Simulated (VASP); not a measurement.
Method: PBE GGA, VASP's PBE PAW potentials (set 64) (plane waves; VASP).

The input files of a VASP run:

**INCAR**
```
SYSTEM  =  TaAs
PREC  =  Accurate; ENCUT  =  400; LREAL  =  .FALSE.
LASPH  =  .TRUE.
EDIFF  =  1E-6; NELM  =  100; ALGO  =  Normal
LMAXMIX  =  6
ISMEAR  =  0; SIGMA  =  0.05
GGA  =  PE
LWAVE  =  .FALSE.; LCHARG  =  .TRUE.
```

### KPOINTS
```
Regular mesh
0
Gamma
 8 8 8
```

### POSCAR
```
TaAs
1
   -1.7325468064     1.7325468064     5.8754851373
    1.7325468064    -1.7325468064     5.8754851373
    1.7325468064     1.7325468064    -5.8754851373
Ta As
2 2
Direct
  0.7491696330   0.7491696330   1.0000000000
  0.4991696330   0.9991696330   0.5000000000
  0.1668303670   0.1668303670   0.0000000000
  0.9168303670   0.4168303670   0.5000000000
```

POTCAR, in this order: Ta_pv As (PBE.64 set). Program: vasp_std.

Output

OSZICAR:
```
       N       E                     dE             d eps       ncg     rms          rms(c)
DAV:   1     0.208871450643E+03    0.20887E+03   -0.14889E+04  2376   0.127E+03
DAV:   2    -0.273119536491E+02   -0.23618E+03   -0.22928E+03  2844   0.348E+02
DAV:   3    -0.367591033803E+02   -0.94471E+01   -0.91265E+01  3004   0.612E+01
DAV:   4    -0.369364999844E+02   -0.17740E+00   -0.17547E+00  2964   0.742E+00
DAV:   5    -0.369409672319E+02   -0.44672E-02   -0.44576E-02  2956   0.934E-01    0.206E+01
DAV:   6    -0.352027009192E+02    0.17383E+01   -0.64133E+00  2940   0.155E+01    0.873E+00
DAV:   7    -0.351169621489E+02    0.85739E-01   -0.54166E-01  3240   0.480E+00    0.261E+00
DAV:   8    -0.351017388074E+02    0.15223E-01   -0.58499E-02  3080   0.116E+00    0.294E-01
DAV:   9    -0.351014825412E+02    0.25627E-03   -0.59170E-03  3064   0.415E-01    0.120E-01
DAV:  10    -0.351014416813E+02    0.40860E-04   -0.70185E-04  3028   0.212E-01    0.150E-02
DAV:  11    -0.351014411121E+02    0.56917E-06   -0.31269E-05  3128   0.362E-02    0.110E-02
DAV:  12    -0.351014367980E+02    0.43141E-05   -0.12662E-05  3160   0.254E-02    0.157E-03
DAV:  13    -0.351014367835E+02    0.14548E-07   -0.38645E-07  1832   0.438E-03
   1 F= -.35101437E+02 E0= -.35100679E+02  d E =-.151577E-02
```

**OUTCAR**
```
------------------------ aborting loop because EDIFF is reached ----------------------------------------
  FORCE on cell =-STRESS in cart. coord.  units (eV):
  Direction    XX          YY          ZZ          XY          YZ          ZX
  --------------------------------------------------------------------------------------
  Total       -0.0250789     -0.0250789      0.0522670      0.0000000      0.0000000      0.0000000
  in kB       -0.5695675     -0.5695675      1.1870375      0.0000000      0.0000000      0.0000000
  external PRESSURE =       0.0159675 kB  Pullay stress =       0.0000000 kB
  volume of cell :       70.55
      direct lattice vectors                 reciprocal lattice vectors
    -1.732546806  1.732546806  5.875485137     0.000000000  0.288592492  0.085099356
     1.732546806 -1.732546806  5.875485137     0.288592492  0.000000000  0.085099356
     1.732546806  1.732546806 -5.875485137     0.288592492  0.288592492  0.000000000
 POSITION                                       TOTAL-FORCE (eV/Angst)
 -----------------------------------------------------------------------------------
      0.00000      0.00000      8.80347         0.000000      0.000000     -0.011542
      1.73255      0.00000      5.86573         0.000000      0.000000     -0.011542
      0.00000      0.00000      1.96042        -0.000000     -0.000000      0.011542
     -0.00000      1.73255      4.89816        -0.000000     -0.000000      0.011542
 -----------------------------------------------------------------------------------
    total drift:                                0.000000      0.000000     -0.000358
  FREE ENERGIE OF THE ION-ELECTRON SYSTEM (eV)
  ---------------------------------------------------
  free  energy   TOTEN  =       -35.1014367835 eV

  energy  without entropy=      -35.0999210107  energy(sigma->0) =      -35.10067890
```
(Selected blocks of OUTCAR.)

OUTCAR:
```
 val. band max:        6.8434039472   @ k =  -0.2500   0.2500   0.2500

 cond. band min:       6.8929413604   @ k =  -0.2500   0.5000   0.2500


 Fermi energy:         6.8687645600

 k-point     1 :       0.0000    0.0000    0.0000
  band No.  band energies     occupation
      1     -28.1610      2.00000
      2     -28.1336      2.00000
      3     -28.1336      2.00000
      4     -27.9895      2.00000
      5     -27.9895      2.00000
      6     -27.9345      2.00000
      7      -7.0676      2.00000
      8      -4.5891      2.00000
      9      -0.0569      2.00000
     10       3.7793      2.00000
     11       4.3839      2.00000
     12       4.3839      2.00000
     13       4.5414      2.00000
     14       4.9499      2.00000
     15       5.2159      2.00000
     16       5.2159      2.00000
     17       7.7178      0.00000
     18       8.3775      0.00000
     19       9.1512      0.00000
     20       9.8647      0.00000

 k-point     2 :       0.1250    0.0000    0.0000
  band No.  band energies     occupation
      1     -28.1648      2.00000
      2     -28.1437      2.00000
      3     -28.1316      2.00000
      4     -28.0104      2.00000
      5     -27.9871      2.00000
      6     -27.9371      2.00000
      7      -6.8471      2.00000
      8      -4.5482      2.00000
      9       0.1130      2.00000
     10       3.2964      2.00000
     11       3.7596      2.00000
     12       4.2359      2.00000
     13       4.6503      2.00000
     14       4.8863      2.00000
     15       5.1362      2.00000
     16       5.5695      2.00000
     17       7.4783      0.00000
     18       8.0886      0.00000
     19       8.9394      0.00000
     20       9.4476      0.00000

 k-point     3 :       0.2500    0.0000    0.0000
  band No.  band energies     occupation
      1     -28.2152      2.00000
      2     -28.1267      2.00000
      3     -28.1265      2.00000
      4     -28.0566      2.00000
      5     -27.9812      2.00000
...
```

Unless said otherwise, spin-orbit coupling is left out, though it shifts the bands of the heavy elements here.

The structure was generated: TaAs was put into the NbAs type (I4_1md), which is also its known phase. It was relaxed first. The k-mesh is coarse (spacing up to 0.32 per Å, 2π included), so the numbers may not be converged in it. The small gap between the printed band edges is an artefact of the mesh, which misses the band crossings: TaAs is a semimetal.
